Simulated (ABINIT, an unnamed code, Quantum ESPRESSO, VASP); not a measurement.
# One structure in several programs: AgNO3 (R3m, 5 atoms in the cell)

Self-consistent single point.

```
CELL_PARAMETERS angstrom
      2.52771     1.45938     2.80851
     -2.52771     1.45938     2.80851
      0.00000    -2.91875     2.80851
ATOMIC_POSITIONS crystal
  Ag 0.99804 0.99804 0.99804
  N  0.57411 0.57411 0.57411
  O  0.43488 0.43488 0.85948
  O  0.85948 0.43488 0.43488
  O  0.43488 0.85948 0.43488
```

Shared settings, as the unnamed code writes them: kpoints.mp_grid.grid = 1 1 1; scf.occupations.method = fermi_dirac; scf.occupations.width = 0.0007 Ry. Potentials and cutoffs stand in the table.

```json
[
 {"code": "VASP", "model": "PBEsol, VASP's PBE PAW potentials (set 64)", "pressure (GPa)": "-0.64", "largest force (eV/Å)": "2.006", "cutoff": "400 eV"},
 {"code": "unnamed code", "model": "PBEsol, PAW files made with PBE", "pressure (GPa)": "2.19", "largest force (eV/Å)": "2.018", "cutoff": "default"},
 {"code": "Quantum ESPRESSO", "model": "PBEsol, GBRV 1.5 ultrasoft (PBESOL) pseudopotentials", "pressure (GPa)": "2.79", "largest force (eV/Å)": "2.011", "cutoff": "40 Ry"},
 {"code": "ABINIT", "model": "PBEsol, norm-conserving pseudopotentials (PseudoDojo nc-sr-04 PBEsol standard)", "pressure (GPa)": "2.73", "largest force (eV/Å)": "2.003", "cutoff": "1143 eV"}
]
```

Size of the force on each atom (eV/Å): Sizes of forces hide their directions.

```csv
code,Ag1,N2,O3,O4,O5
VASP,2.006,0.982,0.461,0.461,0.461
unnamed code,2.018,0.997,1.031,1.031,1.031
Quantum ESPRESSO,2.011,0.994,0.806,0.806,0.806
ABINIT,2.003,0.991,0.935,0.935,0.935
```

The spread over the programs that give each value: pressure within 3.43 GPa; largest force within 0.015 eV/Å.

The unnamed code's pressure is given at a fixed set of plane waves, as the other plane-wave codes print theirs; with its correction for the finite basis it is 2.65 GPa (the shift of 0.46 GPa shows how far the cutoff is from converged). In the pressure, VASP (by 3.10) lies more than 1 GPa from the median of the plane-wave programs. In the force vectors, VASP (by 0.491) and the unnamed code (by 0.171) lie more than 0.08 eV/Å from the median of the plane-wave programs.

On the base mesh (6 6 6) the same programs gave: the unnamed code pressure 2.69 GPa, gap on the mesh 1.616 eV; Quantum ESPRESSO pressure 3.35 GPa; ABINIT pressure 3.44 GPa; VASP pressure -1.11 GPa.

The single k-point of the table is far too coarse for this cell: the force of about 2 eV/Å on Ag is an artefact of it, and on the 6 6 6 mesh the unnamed code gives 0.007 eV/Å there. The table compares the programs at equal settings and doesn't show the crystal's true forces.

VASP's run is marked for a possible Pulay error in its stress at this cutoff; no cutoff test was made.

The starting cell comes from a database of computed structures (which also holds hypothetical and non-ambient phases and stackings), without a prior relaxation at this level. Its lattice was rescaled by a random factor within 2.5 % of one.

Left out of this page: GPAW, FLEUR and SIESTA (not drawn, or without a comparable value); CP2K (on another mesh).

Keys are those of the unnamed code.
